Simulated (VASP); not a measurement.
ZnTe (zinc blende): the LDA gap over mesh and path against the volume, with the cell scaled uniformly; LDA's own equilibrium is at 26.977 Å³/atom. VASP (PAW), 400 eV cut-off, 9×9×9 Γ-centred mesh, Gaussian smearing of 0.050 eV, potentials Zn Te.  Fit the value as a straight line in ln V.

```
V (Å³/atom)  LDA gap over mesh and path (eV)
-----------  -------------------------------
24.549                                 1.804
25.359                                 1.631
26.168                                 1.466
26.977                                 1.310
27.787                                 1.164
28.596                                 1.026
```

Problem. Fit the rows as the text says and predict the value at 23.74.

Solution. The slope against ln V is -5.10 eV, the volume deformation potential of this gap. The line misses the rows by up to 0.007 and gives 1.969 at 23.74. The run gave 1.714, -0.255 from the line, so the line can't be carried that far. The gap has turned from rising to falling under compression, which points to a change of band edge: most likely a conduction minimum away from Γ now lies lowest, and the gap is no longer the one that was fitted.

Left out are failed runs and those whose mesh is unfit for this quantity.

The compound is ZnTe in the zinc blende structure.
